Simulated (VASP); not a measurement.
Output of a VASP run:

File OSZICAR:
```
       N       E                     dE             d eps       ncg     rms          rms(c)
DAV:   1     0.182858839927E+02    0.18286E+02   -0.30539E+03   472   0.640E+02
DAV:   2    -0.817340009794E+01   -0.26459E+02   -0.25373E+02   624   0.940E+01
DAV:   3    -0.892837390203E+01   -0.75497E+00   -0.75497E+00   560   0.221E+01
DAV:   4    -0.893058737266E+01   -0.22135E-02   -0.22135E-02   736   0.142E+00
DAV:   5    -0.893058870860E+01   -0.13359E-05   -0.13359E-05   568   0.268E-02    0.315E+00
DAV:   6    -0.865439363516E+01    0.27620E+00   -0.58297E-01   504   0.353E+00    0.199E+00
DAV:   7    -0.860452176610E+01    0.49872E-01   -0.21545E-01   608   0.222E+00    0.958E-01
DAV:   8    -0.860113737902E+01    0.33844E-02   -0.77939E-03   528   0.583E-01    0.211E-01
DAV:   9    -0.860107561910E+01    0.61760E-04   -0.17213E-04   592   0.842E-02    0.121E-01
DAV:  10    -0.860106479244E+01    0.10827E-04   -0.83741E-05   584   0.461E-02    0.237E-02
DAV:  11    -0.860106441785E+01    0.37459E-06   -0.14900E-06   456   0.855E-03
   1 F= -.86010644E+01 E0= -.86010644E+01  d E =-.860106E+01
```

OUTCAR:
```
------------------------ aborting loop because EDIFF is reached ----------------------------------------
  FORCE on cell =-STRESS in cart. coord.  units (eV):
  Direction    XX          YY          ZZ          XY          YZ          ZX
  --------------------------------------------------------------------------------------
  Total       -0.0028456     -0.0028456     -0.0028456      0.0000000      0.0000000      0.0000000
  in kB       -0.1169044     -0.1169044     -0.1169044      0.0000000      0.0000000      0.0000000
  external PRESSURE =      -0.1169044 kB  Pullay stress =       0.0000000 kB
  volume of cell :       39.00
      direct lattice vectors                 reciprocal lattice vectors
     0.000000000  2.691596319  2.691596319    -0.185763369  0.185763369  0.185763369
     2.691596319  0.000000000  2.691596319     0.185763369 -0.185763369  0.185763369
     2.691596319  2.691596319  0.000000000     0.185763369  0.185763369 -0.185763369
 POSITION                                       TOTAL-FORCE (eV/Angst)
 -----------------------------------------------------------------------------------
      0.00000      0.00000      0.00000         0.000000     -0.000000      0.000000
      2.69160      2.69160      2.69160        -0.000000      0.000000     -0.000000
 -----------------------------------------------------------------------------------
    total drift:                                0.000000      0.000000      0.000000
  FREE ENERGIE OF THE ION-ELECTRON SYSTEM (eV)
  ---------------------------------------------------
  free  energy   TOTEN  =        -8.6010644179 eV

  energy  without entropy=       -8.6010644179  energy(sigma->0) =       -8.60106442

 reached required accuracy - stopping structural energy minimisation
```
(Selected blocks of OUTCAR.)

**POSCAR**
```
MgSe
1
    0.0000000000     2.6915963187     2.6915963187
    2.6915963187    -0.0000000000     2.6915963187
    2.6915963187     2.6915963187    -0.0000000000
Mg Se
1 1
Direct
  0.0000000000   0.0000000000   0.0000000000
  0.5000000000   0.5000000000   0.5000000000
```

Question: Reconstruct the remaining input files.

Answer: One answer among several that fit: the input of the run itself, LDA (Ceperley-Alder, Perdew-Zunger), plane waves, VASP's LDA PAW potentials (set 64).

### KPOINTS
```
Regular mesh
0
Gamma
 8 8 8
```

### INCAR
```
SYSTEM = MgSe
SIGMA = 0.05   ! width (eV)
PREC = Accurate
NELM = 100   ! most electronic steps
ISMEAR = 0   ! Gaussian
LMAXMIX = 4
LWAVE = .False.
EDIFFG = -0.01
LREAL = .False.   ! projection in real space or not
NSW = 60
ENCUT = 400
EDIFF = 1E-6
IBRION = 2   ! conjugate gradients
ALGO = Normal   ! blocked Davidson
LCHARG = .False.
LASPH = .True.
ISIF = 3   ! ions, shape and volume
```

POTCAR, in this order: Mg Se (LDA.64 set). Program: vasp_std.

The structure comes from a computed database's MgSe entry (Fm-3m); how it stands against other phases isn't given here. It was relaxed first. The start is the result of an earlier pass.
